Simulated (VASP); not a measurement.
These are LDA (Ceperley-Alder, Perdew-Zunger), VASP's LDA PAW potentials (set 64) (plane waves; VASP) values and carry that method's errors.

VASP ran on this input.

File KPOINTS:
```
K-points
0
G
  9 9 9
```

**INCAR**
```
SYSTEM = Be2C
PREC = Accurate
ENCUT = 520
EDIFF = 1E-7
NELM = 100
ALGO = Normal
LREAL = .FALSE.
LASPH = .TRUE.
ISMEAR = 0
SIGMA = 0.05
LWAVE = .FALSE.
LCHARG = .FALSE.
ISIF = 2
```

File POSCAR:
```
Be2C
1
    0.0000000000     2.1572176978     2.1572176978
    2.1572176978     0.0000000000     2.1572176978
    2.1572176978     2.1572176978     0.0000000000
Be C
2 1
Direct
  0.2500000000   0.2500000000   0.2500000000
  0.7500000000   0.7500000000   0.7500000000
  0.0000000000   0.0000000000   0.0000000000
```

POTCAR, in this order: Be C (LDA.64 set). Program: vasp_std.

Output of the run:

File OSZICAR:
```
       N       E                     dE             d eps       ncg     rms          rms(c)
DAV:   1     0.437972792465E+00    0.43797E+00   -0.40183E+03   560   0.906E+02
DAV:   2    -0.203913317387E+02   -0.20829E+02   -0.19896E+02   896   0.105E+02
DAV:   3    -0.206184481339E+02   -0.22712E+00   -0.22712E+00   616   0.142E+01
DAV:   4    -0.206191787697E+02   -0.73064E-03   -0.73064E-03   912   0.793E-01
DAV:   5    -0.206191791432E+02   -0.37349E-06   -0.37347E-06   632   0.109E-02    0.551E+00
DAV:   6    -0.195089552427E+02    0.11102E+01   -0.45784E+00   576   0.119E+01    0.215E+00
DAV:   7    -0.194401986211E+02    0.68757E-01   -0.14489E-01   800   0.285E+00    0.124E+00
DAV:   8    -0.194196595530E+02    0.20539E-01   -0.14625E-02   576   0.110E+00    0.145E-01
DAV:   9    -0.194196611358E+02   -0.15828E-05   -0.82906E-05   832   0.900E-02    0.103E-01
DAV:  10    -0.194196664874E+02   -0.53516E-05   -0.30993E-05   648   0.425E-02    0.804E-03
DAV:  11    -0.194196659158E+02    0.57166E-06   -0.12508E-06   632   0.817E-03    0.464E-03
DAV:  12    -0.194196657667E+02    0.14908E-06   -0.16796E-06   624   0.783E-03    0.986E-04
DAV:  13    -0.194196657582E+02    0.84750E-08   -0.42661E-08   312   0.159E-03
   1 F= -.19419666E+02 E0= -.19419666E+02  d E =-.496183E-19
```

### OUTCAR
```
------------------------ aborting loop because EDIFF is reached ----------------------------------------
  FORCE on cell =-STRESS in cart. coord.  units (eV):
  Direction    XX          YY          ZZ          XY          YZ          ZX
  --------------------------------------------------------------------------------------
  Total       -0.7534844     -0.7534844     -0.7534844     -0.0000000     -0.0000000      0.0000000
  in kB      -60.1274704    -60.1274704    -60.1274704     -0.0000000     -0.0000000      0.0000000
  external PRESSURE =     -60.1274704 kB  Pullay stress =       0.0000000 kB
  volume of cell :       20.08
      direct lattice vectors                 reciprocal lattice vectors
     0.000000000  2.157217698  2.157217698    -0.231780038  0.231780038  0.231780038
     2.157217698  0.000000000  2.157217698     0.231780038 -0.231780038  0.231780038
     2.157217698  2.157217698  0.000000000     0.231780038  0.231780038 -0.231780038
  FREE ENERGIE OF THE ION-ELECTRON SYSTEM (eV)
  ---------------------------------------------------
  free  energy   TOTEN  =       -19.4196657582 eV

  energy  without entropy=      -19.4196657582  energy(sigma->0) =      -19.41966576
```
(Selected blocks of OUTCAR.)

The compound is Be2C in the antifluorite structure. This cell is one point of a volume scan, at 1.03 of the reference volume.
